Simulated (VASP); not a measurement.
Calculation: PBE GGA, VASP's PBE PAW potentials (set 64) (plane waves; VASP).

VASP ran on this input.

**INCAR**
```
! general
SYSTEM =YN
PREC   =Accurate
ENCUT  =600
LREAL  =.False.
LASPH  =.True.

! electronic loop
EDIFF  =1E-7
NELM   =100
ALGO   =Normal
LMAXMIX=4

! smearing
ISMEAR =0
SIGMA  =0.05

! functional
GGA    =PE

! ions
IBRION =2
NSW    =30
ISIF   =2
EDIFFG =-0.01

! output
LWAVE  =.False.
LCHARG =.False.
```

### POSCAR
```
YN
1
    0.0000000000     2.4647049031     2.4524426897
    2.4524426897     0.0000000000     2.4524426897
    2.4524426897     2.4647049031     0.0000000000
Y N
1 1
Direct
  0.0000000000   0.0000000000   0.0000000000
  0.5000000000   0.5000000000   0.5000000000
```

KPOINTS:
```
K-points
0
gamma
  8 8 8
0 0 0
```

POTCAR, in this order: Y_sv N (PBE.64 set). Program: vasp_std.

Output

**OSZICAR**
```
       N       E                     dE             d eps       ncg     rms          rms(c)
DAV:   1     0.599195143496E+02    0.59920E+02   -0.95838E+03  1416   0.150E+03
DAV:   2    -0.180699478953E+02   -0.77989E+02   -0.71853E+02  1892   0.276E+02
DAV:   3    -0.218118656025E+02   -0.37419E+01   -0.37133E+01  1884   0.534E+01
DAV:   4    -0.219318055724E+02   -0.11994E+00   -0.11988E+00  1856   0.874E+00
DAV:   5    -0.219342723525E+02   -0.24668E-02   -0.24667E-02  1844   0.105E+00    0.304E+01
DAV:   6    -0.184120393294E+02    0.35222E+01   -0.18178E+01  1720   0.316E+01    0.313E+01
DAV:   7    -0.182501268894E+02    0.16191E+00   -0.14288E+00  1796   0.909E+00    0.237E+01
DAV:   8    -0.182424425110E+02    0.76844E-02   -0.30498E-01  1732   0.536E+00    0.927E+00
DAV:   9    -0.182277906731E+02    0.14652E-01   -0.53228E-02  1804   0.201E+00    0.670E-01
DAV:  10    -0.182279537817E+02   -0.16311E-03   -0.84522E-04  1784   0.289E-01    0.624E-01
DAV:  11    -0.182282013122E+02   -0.24753E-03   -0.11062E-03  1664   0.362E-01    0.118E-01
DAV:  12    -0.182281802806E+02    0.21032E-04   -0.90688E-05  1732   0.937E-02    0.148E-01
DAV:  13    -0.182281775557E+02    0.27249E-05   -0.10780E-05  1896   0.269E-02    0.541E-02
DAV:  14    -0.182281770721E+02    0.48361E-06   -0.52821E-07  1716   0.748E-03    0.218E-02
DAV:  15    -0.182281766056E+02    0.46651E-06   -0.72991E-07  1740   0.745E-03    0.293E-03
DAV:  16    -0.182281766281E+02   -0.22567E-07   -0.22784E-08   864   0.158E-03
   1 F= -.18228177E+02 E0= -.18228174E+02  d E =-.182282E+02
```

**OUTCAR**
```
------------------------ aborting loop because EDIFF is reached ----------------------------------------
  FORCE on cell =-STRESS in cart. coord.  units (eV):
  Direction    XX          YY          ZZ          XY          YZ          ZX
  --------------------------------------------------------------------------------------
  Total       -0.0953662     -0.3018383     -0.0953662     -0.0000000     -0.0000000      0.0000000
  in kB       -5.1536175    -16.3114379     -5.1536175     -0.0000000     -0.0000000      0.0000000
  external PRESSURE =      -8.8728910 kB  Pullay stress =       0.0000000 kB
  volume of cell :       29.65
      direct lattice vectors                 reciprocal lattice vectors
     0.000000000  2.464704903  2.452442690    -0.203878363  0.202864042  0.203878363
     2.452442690  0.000000000  2.452442690     0.203878363 -0.202864042  0.203878363
     2.452442690  2.464704903  0.000000000     0.203878363  0.202864042 -0.203878363
 POSITION                                       TOTAL-FORCE (eV/Angst)
 -----------------------------------------------------------------------------------
      0.00000      0.00000      0.00000         0.000000      0.000000      0.000000
      2.45244      2.46470      2.45244        -0.000000      0.000000      0.000000
 -----------------------------------------------------------------------------------
    total drift:                                0.000000      0.000000      0.000000
  FREE ENERGIE OF THE ION-ELECTRON SYSTEM (eV)
  ---------------------------------------------------
  free  energy   TOTEN  =       -18.2281766281 eV

  energy  without entropy=      -18.2281719431  energy(sigma->0) =      -18.22817429

 reached required accuracy - stopping structural energy minimisation
```
(Selected blocks of OUTCAR.)

The compound is YN in the rock salt structure. This cell was strained or had an atom moved on purpose.
